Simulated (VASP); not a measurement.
A run of VASP 6.6.1 is set up as follows.

INCAR

```
SYSTEM = AlRu4
ALGO = Normal
EDIFF = 1E-7
ENCUT = 520
GGA = PE
ISIF = 2
ISMEAR = -1
LASPH = .TRUE.
LCHARG = .FALSE.
LREAL = .FALSE.
LWAVE = .FALSE.
NBANDS = 38
NELM = 100
PREC = Accurate
SIGMA = 0.05
```

KPOINTS

```
k-points
0
G
  6 6 6
  0 0 0
```

File POSCAR:

```
AlRu4
1.0
    4.3933923300      0.0000000000      0.0000000000
    0.0000000000      4.3933923300      0.0000000000
    0.0000000000      0.0000000000      4.3933923300
Al Ru
1 4
Direct
    0.0000000000      0.0000000000      0.0000000000
    0.2437810800      0.7562189200      0.7562189200
    0.7562189200      0.2437810800      0.7562189200
    0.7562189200      0.7562189200      0.2437810800
    0.2437810800      0.2437810800      0.2437810800
```

Potentials or basis: VASP PAW PBE potentials, release 64 (Al, Ru_pv).

The run is started by

```console
$ cat potpaw_PBE.64/Al/POTCAR potpaw_PBE.64/Ru_pv/POTCAR > POTCAR
$ mpirun -np 1 vasp_std > vasp.out
```

Question: What does it give for the band gap on the k mesh?

Answer: None (metal or under the smearing width).

Question: Predict the pressure.

Answer: 31.1 GPa.

Question: What does it give for the largest force?

Answer: 13.445 eV/Å.

Forces on the atoms (eV/Å):
```
Al   0.000  0.000  0.000
Ru   7.762 -7.762 -7.762
Ru  -7.762  7.762 -7.762
Ru  -7.762 -7.762  7.762
Ru   7.762  7.762  7.762
```

Caveat: the pressure on the cell as given is tens of GPa; forces of over 1 eV/Å show positions far from the minimum, so gaps and moduli don't describe the material at rest.

Time and hardware: the PBE single point behind this (5 atoms in its input) took 56 s of wall time on one MPI rank of Intel Xeon Platinum 8259CL (Skylake/Cascade Lake). The host was shared with other jobs, which can slow a run.
